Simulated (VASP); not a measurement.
An input for the unnamed code (written as the equivalent of a VASP run, and not itself run):

Unnamed-code input:
```yaml
crystal:
  lattice:
    - [0.0000000, 3.1510440, 3.1510440]
    - [3.1510440, 0.0000000, 3.1510440]
    - [3.1510440, 3.1510440, 0.0000000]
  atoms:
    - { symbol: Ca, position: [0.0000000, 0.0000000, 0.0000000] }
    - { symbol: Te, position: [0.5000000, 0.5000000, 0.5000000] }
kpoints:
  mp_grid: { grid: [7, 7, 7] }
hamiltonian:
  xc: pbesol
  pseudopotentials: { kind: paw }
scf:
  occupations: { method: gaussian, width: 0.05 }
  max_iter: 100
relax:
  max_steps: 60
  f_tol: 0.01
  cell: {}
output: { forces: true, stress: true, eigenvalues: true }
```

**Question.** Translate this input to VASP (INCAR, KPOINTS, POSCAR, choice of POTCAR).

**Answer.** One answer among several that fit: 
**INCAR**
```
! general
SYSTEM  = CaTe
PREC    = Accurate
ENCUT   = 400
LREAL   = F
LASPH   = T

! electronic loop
EDIFF   = 1E-6
NELM    = 100
ALGO    = Normal
LMAXMIX = 4

! smearing
ISMEAR  = 0
SIGMA   = 0.05

! functional
GGA     = PS

! ions
IBRION  = 2
NSW     = 60
ISIF    = 3
EDIFFG  = -0.01

! output
LWAVE   = F
LCHARG  = F
```

File POSCAR:
```
CaTe
1
    0.0000000000     3.1510439759     3.1510439759
    3.1510439759     0.0000000000     3.1510439759
    3.1510439759     3.1510439759     0.0000000000
Ca Te
1 1
Direct
  0.0000000000   0.0000000000   0.0000000000
  0.5000000000   0.5000000000   0.5000000000
```

File KPOINTS:
```
kpoints
0
Gamma
7 7 7
```

POTCAR, in this order: Ca_sv Te (PBE.64 set). Program: vasp_std.

The two are equivalent in intent, not identical: each code has its own PAW files, so the cut-off isn't converted (ENCUT is set for VASP's; basis.ecutwfc is left out, and the unnamed code then takes the one that its files recommend); the unnamed code stops its SCF on the density residual and VASP on the energy change (EDIFF).

The structure was generated: CaTe was put into the rock salt type (Fm-3m), which need not be its known phase. It was relaxed first, which changed the volume by -20 %. The start is the result of an earlier pass.
